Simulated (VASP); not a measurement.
Method: LDA (Ceperley-Alder, Perdew-Zunger) with spin-orbit coupling, VASP's LDA PAW potentials (set 64) (plane waves; VASP).

Input for VASP

### INCAR
```
LSORBIT=.True.
GGA_COMPAT=.False.
SIGMA=0.05   ! width (eV)
ISIF=2   ! forces and stress, cell fixed
LORBIT=11   ! lm-projected
EDIFF=1E-6   ! SCF stop (eV)
ALGO=Normal
NELM=100
LASPH=.True.
LMAXMIX=4   ! l cut-off of mixed one-centre charges
LWAVE=.False.
PREC=Accurate
ENCUT=300   ! plane-wave cut-off (eV)
LREAL=.False.   ! projection in real space or not
MAGMOM=24*0.0
ISMEAR=-1   ! Fermi-Dirac
SYSTEM=Na3Bi
LNONCOLLINEAR=.True.
LCHARG=.False.
```

### KPOINTS
```
Automatic mesh
0
G
5 5 3
0 0 0
```

**POSCAR**
```
Na3Bi
19.306720
  0.2807333405   0.0000000000   0.0000000000
 -0.1403666703   0.2431221875   0.0000000000
  0.0000000000   0.0000000000   0.5000000000
Na Bi
6 2
direct
  0.3333330000   0.6666670000   0.9172900000
  0.6666670000   0.3333330000   0.0827100000
  0.6666670000   0.3333330000   0.4172900000
  0.3333330000   0.6666670000   0.5827100000
  0.0000000000   0.0000000000   0.2500000000
  0.0000000000   0.0000000000   0.7500000000
  0.6666670000   0.3333330000   0.7500000000
  0.3333330000   0.6666670000   0.2500000000
```

POTCAR, in this order: Na_pv Bi_d (LDA.64 set). Program: vasp_ncl.

Output

OSZICAR:
```
       N       E                     dE             d eps       ncg     rms          rms(c)
DAV:   1     0.672288519874E+03    0.67229E+03   -0.30000E+04  1936   0.132E+03
DAV:   2     0.442204619507E+02   -0.62807E+03   -0.61317E+03  1760   0.429E+02
DAV:   3    -0.208120528097E+02   -0.65033E+02   -0.63587E+02  1960   0.171E+02
DAV:   4    -0.237349745722E+02   -0.29229E+01   -0.29112E+01  1896   0.327E+01
DAV:   5    -0.238578385226E+02   -0.12286E+00   -0.12284E+00  2184   0.571E+00    0.355E+00
DAV:   6    -0.229299984657E+02    0.92784E+00   -0.11637E+00  1902   0.634E+00    0.169E+00
DAV:   7    -0.227364886685E+02    0.19351E+00   -0.52003E-01  1904   0.353E+00    0.891E-01
DAV:   8    -0.227303837288E+02    0.61049E-02   -0.35458E-02  1970   0.142E+00    0.455E-01
DAV:   9    -0.227268306037E+02    0.35531E-02   -0.16306E-02  1944   0.110E+00    0.156E-01
DAV:  10    -0.227266075882E+02    0.22302E-03   -0.28520E-03  1914   0.489E-01    0.590E-02
DAV:  11    -0.227266487990E+02   -0.41211E-04   -0.27718E-04  2354   0.110E-01    0.234E-02
DAV:  12    -0.227266578050E+02   -0.90061E-05   -0.20166E-05  2010   0.282E-02    0.122E-02
DAV:  13    -0.227266632178E+02   -0.54128E-05   -0.73590E-06  1324   0.186E-02    0.370E-03
DAV:  14    -0.227266629745E+02    0.24334E-06   -0.17644E-06  1524   0.117E-02
   1 F= -.22726663E+02 E0= -.22725064E+02  d E =-.319891E-02  mag=     0.0000     0.0000    -0.0000
```

OUTCAR:
```
------------------------ aborting loop because EDIFF is reached ----------------------------------------
  FORCE on cell =-STRESS in cart. coord.  units (eV):
  Direction    XX          YY          ZZ          XY          YZ          ZX
  --------------------------------------------------------------------------------------
  Total       -1.9136471     -1.9136469     -1.7983276      0.0000000      0.0000000      0.0000000
  in kB      -12.4841320    -12.4841303    -11.7318179      0.0000000      0.0000000      0.0000000
  external PRESSURE =     -12.2333601 kB  Pullay stress =       0.0000000 kB
  volume of cell :      245.59
      direct lattice vectors                 reciprocal lattice vectors
     5.420040000  0.000000000  0.000000000     0.184500483  0.106521411  0.000000000
    -2.710020000  4.693892000  0.000000000     0.000000000  0.213042822  0.000000000
     0.000000000  0.000000000  9.653360000     0.000000000  0.000000000  0.103590874
  FREE ENERGIE OF THE ION-ELECTRON SYSTEM (eV)
  ---------------------------------------------------
  free  energy   TOTEN  =       -22.7266629745 eV

  energy  without entropy=      -22.7234640619  energy(sigma->0) =      -22.72506352

 total charge

# of ion       s       p       d       tot
------------------------------------------
    1        0.079   5.973   0.000   6.053
    2        0.079   5.973   0.000   6.053
    3        0.079   5.973   0.000   6.053
    4        0.079   5.973   0.000   6.053
    5        0.088   5.981   0.000   6.069
    6        0.088   5.981   0.000   6.069
    7        1.444   1.631   9.862  12.937
    8        1.444   1.631   9.862  12.937
--------------------------------------------------
tot          3.383  39.117  19.723  62.223

 magnetization (x)

# of ion       s       p       d       tot
------------------------------------------
    1        0.000  -0.000   0.000   0.000
    2        0.000   0.000   0.000   0.000
    3       -0.000   0.000   0.000  -0.000
    4        0.000   0.000   0.000   0.000
    5       -0.000   0.000   0.000  -0.000
    6       -0.000   0.000   0.000  -0.000
    7       -0.000   0.000   0.000   0.000
    8        0.000   0.000   0.000   0.000
--------------------------------------------------
tot          0.000   0.000   0.000   0.000

 magnetization (y)

# of ion       s       p       d       tot
------------------------------------------
    1        0.000  -0.000   0.000  -0.000
    2        0.000   0.000   0.000   0.000
    3        0.000   0.000   0.000   0.000
    4        0.000  -0.000   0.000   0.000
    5        0.000   0.000   0.000   0.000
    6        0.000   0.000   0.000   0.000
    7        0.000   0.000   0.000   0.000
    8        0.000   0.000   0.000   0.000
--------------------------------------------------
tot          0.000   0.000   0.000   0.000

 magnetization (z)

# of ion       s       p       d       tot
------------------------------------------
    1        0.000   0.000   0.000   0.000
    2        0.000   0.000   0.000   0.000
    3        0.000   0.000   0.000   0.000
    4        0.000   0.000   0.000   0.000
    5        0.000   0.000   0.000   0.000
    6        0.000   0.000   0.000   0.000
    7        0.000   0.000   0.000   0.000
    8        0.000   0.000   0.000   0.000
--------------------------------------------------
tot          0.000   0.000   0.000   0.000

 Ion:    1  E_soc:     -0.0009034

 Ion:    2  E_soc:     -0.0009034

 Ion:    3  E_soc:     -0.0009034

 Ion:    4  E_soc:     -0.0009034

 Ion:    5  E_soc:     -0.0009289

 Ion:    6  E_soc:     -0.0009289

 Ion:    7  E_soc:     -1.6283924

 Ion:    8  E_soc:     -1.6283924
```
(Selected blocks of OUTCAR.)

OUTCAR:
```
 val. band max:        2.0696201221   @ k =   0.0000   0.0000   0.0000

 cond. band min:       2.5124429619   @ k =   0.0000   0.0000   0.3333


 Fermi energy:         2.0812301551

 k-point     1 :       0.0000    0.0000    0.0000
  band No.  band energies     occupation
      1     -22.7234      1.00000
      2     -22.7234      1.00000
      3     -22.7150      1.00000
      4     -22.7150      1.00000
      5     -22.7103      1.00000
      6     -22.7103      1.00000
      7     -22.7006      1.00000
      8     -22.7006      1.00000
      9     -22.5494      1.00000
     10     -22.5494      1.00000
     11     -22.5481      1.00000
     12     -22.5481      1.00000
     13     -22.5424      1.00000
     14     -22.5424      1.00000
     15     -22.5380      1.00000
     16     -22.5380      1.00000
     17     -22.5302      1.00000
     18     -22.5302      1.00000
     19     -22.5245      1.00000
     20     -22.5245      1.00000
     21     -22.5242      1.00000
     22     -22.5242      1.00000
     23     -22.5221      1.00000
     24     -22.5221      1.00000
     25     -22.5193      1.00000
     26     -22.5193      1.00000
     27     -22.5118      1.00000
     28     -22.5118      1.00000
     29     -22.3540      1.00000
     30     -22.3540      1.00000
     31     -22.3533      1.00000
     32     -22.3533      1.00000
     33     -22.3303      1.00000
     34     -22.3303      1.00000
     35     -22.3301      1.00000
     36     -22.3301      1.00000
     37     -21.2602      1.00000
     38     -21.2602      1.00000
     39     -21.2589      1.00000
     40     -21.2589      1.00000
     41     -21.2525      1.00000
     42     -21.2525      1.00000
     43     -21.2524      1.00000
     44     -21.2524      1.00000
     45     -18.2887      1.00000
     46     -18.2887      1.00000
     47     -18.2878      1.00000
     48     -18.2878      1.00000
     49     -18.2813      1.00000
     50     -18.2813      1.00000
     51     -18.2810      1.00000
...
```

At this cut-off the stress carries a Pulay error, which pulls relaxed volumes low.

The structure comes from a computed database's Na3Bi entry (P6_3/mmc); how it stands against other phases isn't given here. The cell was not relaxed at this level. The result is a metal, not an insulator: the lines "val. band max" and "cond. band min" only give levels on either side of the Fermi energy on this coarse k-mesh, and their difference is no band gap. Na3Bi is a Dirac semimetal, whose bands cross between the mesh points along Γ–A. The run is one of a series of settings (GGA_COMPAT = .FALSE., LNONCOLLINEAR = .TRUE., LSORBIT = .TRUE., MAGMOM = 0.0 0.0 0.0 0.0 0.0 0.0 0.0 0.0 0.0 0.0 0.0 0.0 0.0 0.0 0.0 0.0 0.0 0.0 0.0 0.0 0.0 0.0 0.0 0.0, program vasp_ncl against the base run), some of them coarse on purpose.
